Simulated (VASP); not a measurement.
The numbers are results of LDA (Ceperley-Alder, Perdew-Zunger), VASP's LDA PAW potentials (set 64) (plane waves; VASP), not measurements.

A VASP calculation is set up with these files.

### POSCAR
```
ZnF2
1.0
  4.5690278000   0.0000000000   0.0000000000
  0.0000000000   4.5690278000   0.0000000000
  0.0000000000   0.0000000000   3.0715629075
Zn F
2 4
Direct
  0.0000000000   0.0000000000   0.0000000000
  0.5000000000   0.5000000000   0.5000000000
  0.3023684435   0.3023684435   0.0000000000
  0.8023684435   0.1976315565   0.5000000000
  0.1976315565   0.8023684435   0.5000000000
  0.6976315565   0.6976315565   0.0000000000
```

**KPOINTS**
```
kpoints
0
gamma
  5 5 7
0 0 0
```

### INCAR
```
ALGO = Normal
EDIFF = 1E-6
EDIFFG = -0.02
ENCUT = 620
IBRION = 2
ISIF = 3
ISMEAR = 0
LASPH = .TRUE.
LCHARG = .FALSE.
LMAXMIX = 4
LREAL = .FALSE.
LWAVE = .FALSE.
NELM = 100
NSW = 40
PREC = Accurate
PSTRESS = 100
SIGMA = 0.05
SYSTEM = ZnF2
```

POTCAR, in this order: Zn F (LDA.64 set). Program: vasp_std.

The run wrote:

**OSZICAR**
```
       N       E                     dE             d eps       ncg     rms          rms(c)
DAV:   1     0.651226996771E+03    0.65123E+03   -0.30787E+04  1488   0.265E+03
DAV:   2     0.443032566191E+02   -0.60692E+03   -0.58226E+03  1635   0.603E+02
DAV:   3    -0.276252907587E+02   -0.71929E+02   -0.71047E+02  1705   0.210E+02
DAV:   4    -0.294009480648E+02   -0.17757E+01   -0.17714E+01  1733   0.347E+01
DAV:   5    -0.294171541433E+02   -0.16206E-01   -0.16205E-01  1726   0.333E+00    0.169E+01
DAV:   6    -0.269903434045E+02    0.24268E+01   -0.71876E+00  2466   0.446E+01    0.109E+01
DAV:   7    -0.270487524913E+02   -0.58409E-01   -0.18469E+00  1523   0.102E+01    0.617E+00
DAV:   8    -0.270394026210E+02    0.93499E-02   -0.53815E-01  2293   0.150E+01    0.149E+00
DAV:   9    -0.269984504407E+02    0.40952E-01   -0.15024E-01  2500   0.124E+01    0.248E-01
DAV:  10    -0.270014445770E+02   -0.29941E-02   -0.42678E-02  2221   0.249E+00    0.197E-01
DAV:  11    -0.270008586880E+02    0.58589E-03   -0.38504E-03  2308   0.128E+00    0.372E-02
DAV:  12    -0.270009134914E+02   -0.54803E-04   -0.53741E-04  1607   0.216E-01    0.205E-02
DAV:  13    -0.270009043469E+02    0.91445E-05   -0.73898E-05  1782   0.267E-01    0.637E-03
DAV:  14    -0.270009050212E+02   -0.67436E-06   -0.51212E-06  1535   0.171E-02
   1 F= -.22998727E+02 E0= -.22998727E+02  d E =-.229987E+02
       N       E                     dE             d eps       ncg     rms          rms(c)
DAV:   1    -0.281583408800E+02   -0.11574E+01   -0.22043E+01  1903   0.677E+01    0.905E+00
DAV:   2    -0.269491232830E+02    0.12092E+01   -0.45675E+00  1897   0.254E+01    0.274E+00
DAV:   3    -0.268588296220E+02    0.90294E-01   -0.12691E-01  1874   0.960E+00    0.143E+00
DAV:   4    -0.268284149981E+02    0.30415E-01   -0.51833E-02  2447   0.472E+00    0.277E-01
DAV:   5    -0.268285435676E+02   -0.12857E-03   -0.13474E-02  2261   0.203E+00    0.631E-02
DAV:   6    -0.268285646160E+02   -0.21048E-04   -0.61366E-04  1902   0.637E-01    0.293E-02
DAV:   7    -0.268285848270E+02   -0.20211E-04   -0.12001E-04  2561   0.248E-01    0.167E-02
DAV:   8    -0.268285826418E+02    0.21852E-05   -0.46168E-05  1805   0.887E-02    0.432E-03
DAV:   9    -0.268285829135E+02   -0.27168E-06   -0.34768E-06  1327   0.244E-02
   2 F= -.23013596E+02 E0= -.23013596E+02  d E =-.148691E-01
       N       E                     dE             d eps       ncg     rms          rms(c)
DAV:   1    -0.271304026159E+02   -0.30182E+00   -0.36335E+00  1833   0.278E+01    0.359E+00
DAV:   2    -0.269374947790E+02    0.19291E+00   -0.68793E-01  1801   0.102E+01    0.115E+00
DAV:   3    -0.269215728992E+02    0.15922E-01   -0.25035E-02  1768   0.482E+00    0.606E-01
DAV:   4    -0.269166691183E+02    0.49038E-02   -0.82531E-03  2453   0.185E+00    0.110E-01
DAV:   5    -0.269167255841E+02   -0.56466E-04   -0.21080E-03  1572   0.563E-01    0.273E-02
DAV:   6    -0.269167236256E+02    0.19584E-05   -0.76771E-05  1874   0.157E-01    0.118E-02
DAV:   7    -0.269167264876E+02   -0.28620E-05   -0.39888E-06  1620   0.440E-02    0.749E-03
DAV:   8    -0.269167256123E+02    0.87525E-06   -0.31889E-06  1107   0.265E-02
   3 F= -.23026881E+02 E0= -.23026881E+02  d E =-.281547E-01
       N       E                     dE             d eps       ncg     rms          rms(c)
DAV:   1    -0.269146818827E+02    0.20446E-02   -0.31674E-03  1865   0.813E-01    0.106E-01
DAV:   2    -0.269145131554E+02    0.16873E-03   -0.61908E-04  1847   0.301E-01    0.332E-02
DAV:   3    -0.269144995247E+02    0.13631E-04   -0.20288E-05  1793   0.137E-01    0.174E-02
DAV:   4    -0.269144950139E+02    0.45108E-05   -0.56518E-06  1800   0.556E-02    0.283E-03
DAV:   5    -0.269144951720E+02   -0.15809E-06   -0.30945E-06  1116   0.242E-02
   4 F= -.23026876E+02 E0= -.23026876E+02  d E =-.281492E-01
       N       E                     dE             d eps       ncg     rms          rms(c)
DAV:   1    -0.269153012640E+02   -0.80625E-03   -0.14787E-01  1516   0.306E+00    0.349E-01
DAV:   2    -0.269142583173E+02    0.10429E-02   -0.59660E-03  1806   0.973E-01    0.201E-01
DAV:   3    -0.269135570500E+02    0.70127E-03   -0.49683E-04  2348   0.308E-01    0.473E-02
DAV:   4    -0.269135331415E+02    0.23909E-04   -0.16138E-04  1922   0.117E-01    0.113E-02
DAV:   5    -0.269135332247E+02   -0.83128E-07   -0.14482E-05  1642   0.405E-02    0.400E-03
DAV:   6    -0.269135331375E+02    0.87158E-07   -0.10606E-06   947   0.123E-02
   5 F= -.23027605E+02 E0= -.23027605E+02  d E =-.729324E-03
       N       E                     dE             d eps       ncg     rms          rms(c)
DAV:   1    -0.269148628464E+02   -0.13296E-02   -0.28842E-01  1502   0.427E+00    0.488E-01
DAV:   2    -0.269128247873E+02    0.20381E-02   -0.11631E-02  1820   0.135E+00    0.281E-01
DAV:   3    -0.269114558637E+02    0.13689E-02   -0.96845E-04  2340   0.430E-01    0.661E-02
DAV:   4    -0.269114090402E+02    0.46824E-04   -0.31536E-04  1945   0.164E-01    0.157E-02
DAV:   5    -0.269114092104E+02   -0.17020E-06   -0.28243E-05  1614   0.545E-02    0.550E-03
DAV:   6    -0.269114090215E+02    0.18890E-06   -0.18989E-06  1121   0.159E-02
   6 F= -.23027884E+02 E0= -.23027884E+02  d E =-.100838E-02
       N       E                     dE             d eps       ncg     rms          rms(c)
DAV:   1    -0.269119511976E+02   -0.54199E-03   -0.88476E-03  1502   0.750E-01    0.854E-02
DAV:   2    -0.269118896263E+02    0.61571E-04   -0.36048E-04  1827   0.242E-01    0.490E-02
DAV:   3    -0.269118481877E+02    0.41439E-04   -0.29339E-05  2319   0.745E-02    0.117E-02
DAV:   4    -0.269118466338E+02    0.15539E-05   -0.93219E-06  1864   0.287E-02    0.271E-03
DAV:   5    -0.269118466356E+02   -0.17808E-08   -0.77814E-07   851   0.104E-02
   7 F= -.23027898E+02 E0= -.23027898E+02  d E =-.102179E-02
       N       E                     dE             d eps       ncg     rms          rms(c)
DAV:   1    -0.269151475187E+02   -0.33009E-02   -0.71899E-02  1488   0.224E+00    0.194E-01
DAV:   2    -0.269148239489E+02    0.32357E-03   -0.27574E-03  1754   0.515E-01    0.980E-02
DAV:   3    -0.269146958314E+02    0.12812E-03   -0.77249E-05  1971   0.203E-01    0.446E-02
DAV:   4    -0.269146676387E+02    0.28193E-04   -0.51212E-05  2259   0.788E-02    0.622E-03
DAV:   5    -0.269146678003E+02   -0.16159E-06   -0.57234E-06  1543   0.331E-02
   8 F= -.23028096E+02 E0= -.23028096E+02  d E =-.197774E-03
```

**OUTCAR**
```
------------------------ aborting loop because EDIFF is reached ----------------------------------------
  FORCE on cell =-STRESS in cart. coord.  units (eV):
  Direction    XX          YY          ZZ          XY          YZ          ZX
  --------------------------------------------------------------------------------------
  Total        3.8704939      3.8704939      3.9076262      0.0000000      0.0000000      0.0000000
  in kB       99.5863102     99.5863102    100.5417094      0.0000000      0.0000000      0.0000000
  external PRESSURE =      -0.0952234 kB  Pullay stress =     100.0000000 kB
  volume of cell :       62.27
      direct lattice vectors                 reciprocal lattice vectors
     4.511864435  0.000000000  0.000000000     0.221637865 -0.000000000  0.000000000
     0.000000000  4.511864435  0.000000000    -0.000000000  0.221637865  0.000000000
     0.000000000  0.000000000  3.058899766     0.000000000  0.000000000  0.326914929
 POSITION                                       TOTAL-FORCE (eV/Angst)
 -----------------------------------------------------------------------------------
      0.00000      0.00000      0.00000         0.000000      0.000000     -0.000000
      2.25593      2.25593      1.52945         0.000000      0.000000     -0.000000
      1.36391      1.36391      0.00000         0.013979      0.013979     -0.000000
      3.61984      0.89203      1.52945         0.013979     -0.013979      0.000000
      0.89203      3.61984      1.52945        -0.013979      0.013979     -0.000000
      3.14796      3.14796      3.05890        -0.013979     -0.013979      0.000000
 -----------------------------------------------------------------------------------
    total drift:                               -0.000000     -0.000000      0.000000
  FREE ENERGIE OF THE ION-ELECTRON SYSTEM (eV)
  ---------------------------------------------------
  free  energy   TOTEN  =       -26.9146678003 eV

  energy  without entropy=      -26.9146678003  energy(sigma->0) =      -26.91466780
  enthalpy is  TOTEN    =       -23.0280955249 eV   P V=        3.8865722754

 reached required accuracy - stopping structural energy minimisation
```
(Selected blocks of OUTCAR.)

File CONTCAR:
```
ZnF2
   1.00000000000000
     4.5118644349166130    0.0000000000000000    0.0000000000000000
     0.0000000000000000    4.5118644349166130    0.0000000000000000
     0.0000000000000000    0.0000000000000000    3.0588997664078130
  Zn              F
     2     4
Direct
     0.0000000000000000    0.0000000000000000    0.0000000000000000
     0.5000000000000000    0.5000000000000000    0.5000000000000000
     0.3022930352745606    0.3022930352745606    0.0000000000000000
     0.8022930352745606    0.1977069647254394    0.5000000000000000
     0.1977069647254394    0.8022930352745606    0.5000000000000000
     0.6977069647254394    0.6977069647254394    1.0000000000000000
```

Energy and stress use the plane-wave basis of the starting cell.

The compound is ZnF2 in the rutile structure. This run relaxes it under an external pressure of 10 GPa. Symmetry was kept, so distortions that lower it aren't found.
